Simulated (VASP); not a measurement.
BAs (zinc blende) at three volumes. Level of theory: G0W0 on PBE orbitals, VASP's PBE PAW potentials (set 64) (plane waves; VASP). Numerical set-up: PREC = Normal, 500 eV cut-off, 4×4×4 Γ-centred mesh, Gaussian smearing of 0.010 eV, potentials B_GW As_GW.

The mesh is coarse and the basis finite, so the quasiparticle values are not converged. The G0W0 gap's larger step from 1.92 to 2.03 eV, where PBE's gap rises evenly, is to be read as numerical scatter and not as an effect of volume: the FFT grid also changes there, from 18 to 20 points a side. The direct gaps vary smoothly.

```json
[
 {"V (Å³/atom)": "13.11", "PBE gap on the mesh (eV)": "1.36", "G0W0 gap (eV)": "1.87", "PBE direct gap (eV)": "3.31", "G0W0 direct gap (eV)": "4.14"},
 {"V (Å³/atom)": "13.65", "PBE gap on the mesh (eV)": "1.41", "G0W0 gap (eV)": "1.92", "PBE direct gap (eV)": "3.26", "G0W0 direct gap (eV)": "4.08"},
 {"V (Å³/atom)": "14.20", "PBE gap on the mesh (eV)": "1.46", "G0W0 gap (eV)": "2.03", "PBE direct gap (eV)": "3.21", "G0W0 direct gap (eV)": "4.02"}
]
```

Q: Estimate the volume deformation potential dE/d ln V of the smallest direct gap at both levels.

A: From the outer points, -1.2 eV in PBE and -1.5 eV in G0W0.

Runs of the series that failed, ran out of time, didn't relax or are held back are left out.

The compound is BAs in the zinc blende structure.
